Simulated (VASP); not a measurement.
These are PW91 GGA, VASP's PBE PAW potentials (set 64) (plane waves; VASP 6.6.1) values and carry that method's errors.

The input files of a VASP run:

File KPOINTS:
```
k-points along high-symmetry lines
10
Line-mode
Reciprocal
  0.000000   0.000000   0.000000 ! GAMMA
 -0.000000   0.500000   0.000000 ! M

 -0.000000   0.500000   0.000000 ! M
 -0.333333   0.666667   0.000000 ! K

 -0.333333   0.666667   0.000000 ! K
  0.000000   0.000000   0.000000 ! GAMMA

  0.000000   0.000000   0.000000 ! GAMMA
  0.000000   0.000000   0.500000 ! A

  0.000000   0.000000   0.500000 ! A
 -0.000000   0.500000   0.500000 ! L

 -0.000000   0.500000   0.500000 ! L
 -0.333333   0.666667   0.500000 ! H

 -0.333333   0.666667   0.500000 ! H
  0.000000   0.000000   0.500000 ! A

 -0.000000   0.500000   0.500000 ! L
 -0.000000   0.500000   0.000000 ! M

 -0.333333   0.666667   0.500000 ! H
 -0.333333   0.666667   0.000000 ! K
```

**POSCAR**
```
TiB2
1
    1.5158813411    -2.6255835277     0.0000000000
    1.5158813411     2.6255835277    -0.0000000000
    0.0000000000    -0.0000000000     3.2328710899
Ti B
1 2
Direct
  0.0000000000   0.0000000000   0.0000000000
  0.3333330000   0.6666670000   0.5000000000
  0.6666670000   0.3333330000   0.5000000000
```

**INCAR**
```
! general
SYSTEM  = TiB2
PREC    = Accurate
ENCUT   = 520   ! plane-wave cut-off (eV)
LREAL   = F   ! projection in real space or not
LASPH   = T
ICHARG  = 11

! electronic loop
EDIFF   = 1E-7
NELM    = 100
ALGO    = Normal
LMAXMIX = 4   ! l cut-off of mixed one-centre charges

! smearing
ISMEAR  = 0   ! Gaussian
SIGMA   = 0.05

! functional
GGA     = 91   ! PW91

! output
LWAVE   = F
LCHARG  = F
LORBIT  = 11
```

POTCAR, in this order: Ti_sv B (PBE.64 set). Program: vasp_std. Read from the step before: CHGCAR.

Output

File OSZICAR:
```
       N       E                     dE             d eps       ncg     rms          rms(c)
DAV:   1     0.126047230426E+03    0.12605E+03   -0.96909E+03  2340   0.161E+03
DAV:   2    -0.142065791399E+02   -0.14025E+03   -0.13626E+03  2455   0.385E+02
DAV:   3    -0.231447115457E+02   -0.89381E+01   -0.86444E+01  3383   0.901E+01
DAV:   4    -0.233949321226E+02   -0.25022E+00   -0.24965E+00  2760   0.138E+01
DAV:   5    -0.234035542765E+02   -0.86222E-02   -0.86214E-02  3327   0.217E+00
DAV:   6    -0.234037033129E+02   -0.14904E-03   -0.14904E-03  2781   0.229E-01
DAV:   7    -0.234037067443E+02   -0.34314E-05   -0.34308E-05  3395   0.297E-02
DAV:   8    -0.234037068379E+02   -0.93606E-07   -0.94240E-07  2219   0.330E-03
   1 F= -.23403707E+02 E0= -.23403223E+02  d E =-.966695E-03
```

OUTCAR:
```
 val. band max:        9.8331043444   @ k =   0.0000   0.1111   0.5000

 cond. band min:       9.8980713024   @ k =  -0.1481   0.5741   0.0000



 k-point     1 :       0.0000    0.0000    0.0000
  band No.  band energies     occupation
      1     -46.8935      2.00000
      2     -23.3634      2.00000
      3     -23.0444      2.00000
      4     -23.0444      2.00000
      5      -3.5274      2.00000
      6       7.3252      2.00000
      7       7.3253      2.00000
      8       7.6070      2.00000
      9       7.8384      2.00000
     10      11.7757      0.00000
     11      11.7757      0.00000
     12      13.5218      0.00000
     13      13.5219      0.00000

 k-point     2 :       0.0000    0.0556    0.0000
  band No.  band energies     occupation
      1     -46.8919      2.00000
      2     -23.3614      2.00000
      3     -23.0568      2.00000
      4     -23.0472      2.00000
      5      -3.4681      2.00000
      6       7.1518      2.00000
      7       7.3149      2.00000
      8       7.5575      2.00000
      9       7.8688      2.00000
     10      11.7581      0.00000
     11      11.8808      0.00000
     12      13.2669      0.00000
     13      13.3043      0.00000

 k-point     3 :       0.0000    0.1111    0.0000
  band No.  band energies     occupation
      1     -46.8872      2.00000
      2     -23.3554      2.00000
      3     -23.0924      2.00000
      4     -23.0553      2.00000
      5      -3.2919      2.00000
      6       6.6671      2.00000
      7       7.2804      2.00000
      8       7.4282      2.00000
      9       7.9543      2.00000
     10      11.7078      0.00000
     11      12.1680      0.00000
     12      12.7616      0.00000
     13      12.9137      0.00000

 k-point     4 :       0.0000    0.1667    0.0000
  band No.  band energies     occupation
      1     -46.8800      2.00000
      2     -23.3463      2.00000
      3     -23.1467      2.00000
      4     -23.0677      2.00000
...
```

The density is held fixed in this step, so its total energy and stress have no physical meaning.

TiB2 is a metal: the "val. band max" and "cond. band min" lines only give levels next to the Fermi level at the sampled k-points, and their distance is no band gap.

The compound is TiB2 in the AlB2 type structure. It was relaxed first.
